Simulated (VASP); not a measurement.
Computed with PBEsol GGA, VASP's PBE PAW potentials (set 64) (plane waves; VASP 6.6.1).

VASP input:

File POSCAR:
```
PbS
1
    0.0000000000     2.9700000000     2.9700000000
    2.9700000000     0.0000000000     2.9700000000
    2.9700000000     2.9700000000     0.0000000000
Pb S
1 1
Direct
  0.0000000000   0.0000000000   0.0000000000
  0.5000000000   0.5000000000   0.5000000000
```

KPOINTS:
```
Automatic mesh
0
Gamma
7 7 7
0 0 0
```

### INCAR
```
ALGO  =  Normal
EDIFF  =  1E-6
EDIFFG  =  -0.01
ENCUT  =  480
GGA  =  PS
IBRION  =  2
ISIF  =  3
ISMEAR  =  0
LASPH  =  .TRUE.
LCHARG  =  .FALSE.
LMAXMIX  =  4
LREAL  =  .FALSE.
LWAVE  =  .FALSE.
NELM  =  100
NSW  =  60
PREC  =  Accurate
SIGMA  =  0.05
SYSTEM  =  PbS
```

POTCAR, in this order: Pb_d S (PBE.64 set). Program: vasp_std.

The run wrote:

File OUTCAR:
```
 ion  position               nearest neighbor table
   1  0.000  0.000  0.000-   2 2.97   2 2.97   2 2.97   2 2.97   2 2.97   2 2.97
   2  0.500  0.500  0.500-   1 2.97   1 2.97   1 2.97   1 2.97   1 2.97   1 2.97
  LATTYP: Found a face centered cubic cell.
 ALAT       =     5.9400000000
 Subroutine PRICEL returns:
 Original cell was already a primitive cell.
 Subroutine GETGRP returns: Found 48 space group operations
The static configuration has the point symmetry O_h .
The dynamic configuration has the point symmetry O_h .
 Subroutine INISYM returns: Found 48 space group operations
 Subroutine IBZKPT returns following result:
 Found     20 irreducible k-points:

 Following reciprocal coordinates:
            Coordinates               Weight
  0.000000  0.000000  0.000000      1.000000
  0.142857  0.000000  0.000000      8.000000
  0.285714  0.000000  0.000000      8.000000
  0.428571  0.000000  0.000000      8.000000
  0.142857  0.142857  0.000000      6.000000
  0.285714  0.142857  0.000000     24.000000
  0.428571  0.142857  0.000000     24.000000
 -0.428571  0.142857  0.000000     24.000000
 -0.285714  0.142857  0.000000     24.000000
 -0.142857  0.142857  0.000000     12.000000
  0.285714  0.285714  0.000000      6.000000
  0.428571  0.285714  0.000000     24.000000
 -0.428571  0.285714  0.000000     24.000000
 -0.285714  0.285714  0.000000     12.000000
  0.428571  0.428571  0.000000      6.000000
 -0.428571  0.428571  0.000000     12.000000
  0.428571  0.285714  0.142857     24.000000
 -0.428571  0.285714  0.142857     48.000000
 -0.428571  0.428571  0.142857     24.000000
 -0.285714  0.428571  0.142857     24.000000
   k-points           NKPTS =     20   k-points in BZ     NKDIM =     20   number of bands    NBANDS=     14
   number of dos      NEDOS =    301   number of ions     NIONS =      2
   total plane-waves  NPLWV =  27000
   dimension x,y,z NGX =    30 NGY =   30 NGZ =   30
   dimension x,y,z NGXF=    60 NGYF=   60 NGZF=   60
   ions per type =               1   1
   PREC   = accura    normal or accurate (medium, high low for compatibility)
   ISTART =      0    job   : 0-new  1-cont  2-samecut
   ICHARG =      2    charge: 1-file 2-atom 10-const
   ISPIN  =      1    spin polarized calculation?
   LNONCOLLINEAR =      F non collinear calculations
   LSORBIT =      F    spin-orbit coupling
   INIWAV =      1    electr: 0-lowe 1-rand  2-diag
   ENCUT  =  480.0 eV  35.28 Ry    5.94 a.u.   7.50  7.50  7.50*2*pi/ulx,y,z
   NELM   =    100;   NELMIN=  2; NELMDL= -5     # of ELM steps
   EDIFF  = 0.1E-05   stopping-criterion for ELM
   LREAL  =      F    real-space projection
   NLSPLINE    = F    spline interpolate recip. space projectors
   LMAXMIX     =    4 max onsite mixed and CHGCAR
   VOSKOWN=      0    Vosko Wilk Nusair interpolation
   EDIFFG = -.1E-01   stopping-criterion for IOM
   NSW    =     60    number of steps for IOM
   NBLOCK =      1;   KBLOCK =     60    inner block; outer block
   IBRION =      2    ionic relax: 0-MD 1-quasi-New 2-CG
   NFREE  =      1    steps in history (QN), initial steepest desc. (CG)
   ISIF   =      3    stress and relaxation
   ISYM   =      2    0-nonsym 1-usesym 2-fastsym
   TEIN   =    0.0    initial temperature
   TEBEG  =    0.0;   TEEND  =   0.0 temperature during run
   SMASS  =  -3.00    Nose mass-parameter (am)
   PSTRESS=    0.0 pullay stress
   NELECT =      20.0000    total number of electrons
   EFERMI =   0.00;   METHOD = LEGACY
   ISMEAR =     0;   SIGMA  =   0.05  broadening in eV -4-tet -1-fermi 0-gaus
   IALGO  =     38    algorithm
   LDIAG  =      T    sub-space diagonalisation (order eigenvalues)
   IMIX   =      4    mixing-type and parameters
     AMIX     =   0.40;   BMIX     =  1.00
     AMIX_MAG =   1.60;   BMIX_MAG =  1.00
...
```

### OSZICAR
```
       N       E                     dE             d eps       ncg     rms          rms(c)
DAV:   1     0.156223052909E+03    0.15622E+03   -0.94043E+03   560   0.142E+03
DAV:   2     0.368891110085E+01   -0.15253E+03   -0.14884E+03   578   0.353E+02
DAV:   3    -0.953554721792E+01   -0.13224E+02   -0.13135E+02   752   0.107E+02
DAV:   4    -0.985103222735E+01   -0.31549E+00   -0.31533E+00   616   0.194E+01
DAV:   5    -0.986274305160E+01   -0.11711E-01   -0.11711E-01   816   0.383E+00    0.435E+00
DAV:   6    -0.945930558864E+01    0.40344E+00   -0.12526E+00   822   0.918E+00    0.294E+00
DAV:   7    -0.945663583317E+01    0.26698E-02   -0.11862E-01   596   0.204E+00    0.161E+00
DAV:   8    -0.945652707192E+01    0.10876E-03   -0.12181E-02   656   0.133E+00    0.187E-01
DAV:   9    -0.945622634600E+01    0.30073E-03   -0.24539E-03   848   0.459E-01    0.761E-02
DAV:  10    -0.945630130163E+01   -0.74956E-04   -0.19485E-04   578   0.983E-02    0.364E-02
DAV:  11    -0.945630088360E+01    0.41803E-06   -0.21524E-05   724   0.572E-02    0.830E-03
DAV:  12    -0.945630109327E+01   -0.20967E-06   -0.98870E-07   466   0.143E-02
   1 F= -.94563011E+01 E0= -.94563011E+01  d E =-.945630E+01
       N       E                     dE             d eps       ncg     rms          rms(c)
DAV:   1    -0.961097432007E+01   -0.15467E+00   -0.46272E+00   692   0.391E+01    0.228E+00
DAV:   2    -0.947936506134E+01    0.13161E+00   -0.28235E-01   698   0.102E+01    0.769E-01
DAV:   3    -0.945950962038E+01    0.19855E-01   -0.86904E-02   692   0.542E+00    0.188E-01
DAV:   4    -0.945971345418E+01   -0.20383E-03   -0.22003E-03   632   0.431E-01    0.785E-02
DAV:   5    -0.945975884559E+01   -0.45391E-04   -0.18666E-04   754   0.176E-01    0.380E-02
DAV:   6    -0.945977270459E+01   -0.13859E-04   -0.26016E-05   620   0.610E-02    0.577E-03
DAV:   7    -0.945977079456E+01    0.19100E-05   -0.26835E-06   602   0.266E-02    0.251E-03
DAV:   8    -0.945976973661E+01    0.10579E-05   -0.62676E-07   328   0.113E-02    0.753E-04
DAV:   9    -0.945976975328E+01   -0.16665E-07   -0.10467E-07   304   0.363E-03
   2 F= -.94597698E+01 E0= -.94597698E+01  d E =-.346866E-02
       N       E                     dE             d eps       ncg     rms          rms(c)
DAV:   1    -0.947129404144E+01   -0.11524E-01   -0.34841E-01   692   0.112E+01    0.606E-01
DAV:   2    -0.946183409478E+01    0.94599E-02   -0.20214E-02   698   0.264E+00    0.210E-01
DAV:   3    -0.946032566539E+01    0.15084E-02   -0.65201E-03   692   0.148E+00    0.470E-02
DAV:   4    -0.946032951709E+01   -0.38517E-05   -0.15346E-04   588   0.118E-01    0.219E-02
DAV:   5    -0.946032797271E+01    0.15444E-05   -0.14715E-05   736   0.473E-02    0.916E-03
DAV:   6    -0.946032696480E+01    0.10079E-05   -0.14577E-06   478   0.163E-02    0.147E-03
DAV:   7    -0.946032722298E+01   -0.25818E-06   -0.35278E-07   316   0.868E-03
   3 F= -.94603272E+01 E0= -.94603272E+01  d E =-.402613E-02
```

OUTCAR:
```
------------------------ aborting loop because EDIFF is reached ----------------------------------------
  FORCE on cell =-STRESS in cart. coord.  units (eV):
  Direction    XX          YY          ZZ          XY          YZ          ZX
  --------------------------------------------------------------------------------------
  Total       -0.0035650     -0.0035650     -0.0035650      0.0000000      0.0000000     -0.0000000
  in kB       -0.1112836     -0.1112836     -0.1112836      0.0000000      0.0000000     -0.0000000
  external PRESSURE =      -0.1112836 kB  Pullay stress =       0.0000000 kB
  volume of cell :       51.33
      direct lattice vectors                 reciprocal lattice vectors
     0.000000000  2.949634391  2.949634391    -0.169512534  0.169512534  0.169512534
     2.949634391  0.000000000  2.949634391     0.169512534 -0.169512534  0.169512534
     2.949634391  2.949634391  0.000000000     0.169512534  0.169512534 -0.169512534
  FREE ENERGIE OF THE ION-ELECTRON SYSTEM (eV)
  ---------------------------------------------------
  free  energy   TOTEN  =        -9.4603272230 eV

  energy  without entropy=       -9.4603272230  energy(sigma->0) =       -9.46032722

 reached required accuracy - stopping structural energy minimisation
```
(Selected blocks of OUTCAR.)

File CONTCAR:
```
PbS
   1.00000000000000
     0.0000000000000000    2.9496343913626828    2.9496343913626828
     2.9496343913626828    0.0000000000000000    2.9496343913626828
     2.9496343913626828    2.9496343913626828    0.0000000000000000
  Pb              S
     1     1
Direct
     0.0000000000000000    0.0000000000000000    0.0000000000000000
     0.5000000000000000    0.5000000000000000    0.5000000000000000
```

### OUTCAR
```
 val. band max:        5.6137194889   @ k =   0.4286   0.0000   0.0000

 cond. band min:       6.4946584622   @ k =   0.4286   0.0000   0.0000


 Fermi energy:         5.8563144606

 k-point     1 :       0.0000    0.0000    0.0000
  band No.  band energies     occupation
      1     -10.8680      2.00000
      2     -10.8680      2.00000
      3     -10.8680      2.00000
      4     -10.8553      2.00000
      5     -10.8553      2.00000
      6      -7.8515      2.00000
      7      -0.1251      2.00000
      8       3.6496      2.00000
      9       3.6496      2.00000
     10       3.6496      2.00000
     11      11.1120      0.00000
     12      11.1120      0.00000
     13      11.1120      0.00000
     14      12.5064      0.00000

 k-point     2 :       0.1429    0.0000    0.0000
  band No.  band energies     occupation
      1     -10.8672      2.00000
      2     -10.8664      2.00000
      3     -10.8664      2.00000
      4     -10.8540      2.00000
      5     -10.8540      2.00000
      6      -7.6714      2.00000
      7      -0.7360      2.00000
      8       3.7061      2.00000
      9       3.7061      2.00000
     10       4.1020      2.00000
     11       9.5761      0.00000
     12      10.1151      0.00000
     13      10.1151      0.00000
     14      12.4264      0.00000

 k-point     3 :       0.2857    0.0000    0.0000
  band No.  band energies     occupation
      1     -10.8787      2.00000
      2     -10.8787      2.00000
      3     -10.8659      2.00000
      4     -10.8348      2.00000
      5     -10.8348      2.00000
      6      -7.1842      2.00000
      7      -1.9397      2.00000
      8       3.8621      2.00000
      9       3.8621      2.00000
     10       4.8886      2.00000
     11       7.7645      0.00000
     12       8.7380      0.00000
     13       8.7380      0.00000
     14      12.7856      0.00000

 k-point     4 :       0.4286    0.0000    0.0000
  band No.  band energies     occupation
...
```

Energy and stress use the plane-wave basis of the starting cell. Unless said otherwise, spin-orbit coupling is left out, though it shifts the bands of the heavy elements here.

The compound is PbS in the rock salt structure. This run relaxes it. Symmetry was kept, so distortions that lower it aren't found.
